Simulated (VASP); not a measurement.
Data:

```
IrO2
1.0
    4.50601     0.00000     0.00000
    0.00000     4.50601     0.00000
    0.00000     0.00000     3.17801
Ir O
2 4
Direct
  0.00000   0.00000   0.00000
  0.50000   0.50000   0.50000
  0.30863   0.30863   0.00000
  0.80863   0.19137   0.50000
  0.19137   0.80863   0.50000
  0.69137   0.69137   0.00000
```

Calculation: r2SCAN meta-GGA, VASP's PBE PAW potentials (set 64) (plane waves; VASP). Run with 520 eV cut-off, 8×8×11 Γ-centred mesh, tetrahedra with Blöchl corrections, potentials Ir O.

The cores are frozen, which limits the accuracy of field gradients.

Problem. Give the principal components of the electric field gradient (V/Å²) and the asymmetry η at each nucleus.

Solution. 
```json
[
 {"atom": "Ir1", "Vxx": "-185.7", "Vyy": "-14.2", "Vzz": "199.9", "η": "0.86"},
 {"atom": "Ir2", "Vxx": "-185.7", "Vyy": "-14.2", "Vzz": "199.9", "η": "0.86"},
 {"atom": "O3", "Vxx": "55.0", "Vyy": "40.2", "Vzz": "-95.2", "η": "0.16"},
 {"atom": "O4", "Vxx": "55.0", "Vyy": "40.2", "Vzz": "-95.2", "η": "0.16"},
 {"atom": "O5", "Vxx": "55.0", "Vyy": "40.2", "Vzz": "-95.2", "η": "0.16"},
 {"atom": "O6", "Vxx": "55.0", "Vyy": "40.2", "Vzz": "-95.2", "η": "0.16"}
]
```

The compound is IrO2 in the rutile structure. It was relaxed first.
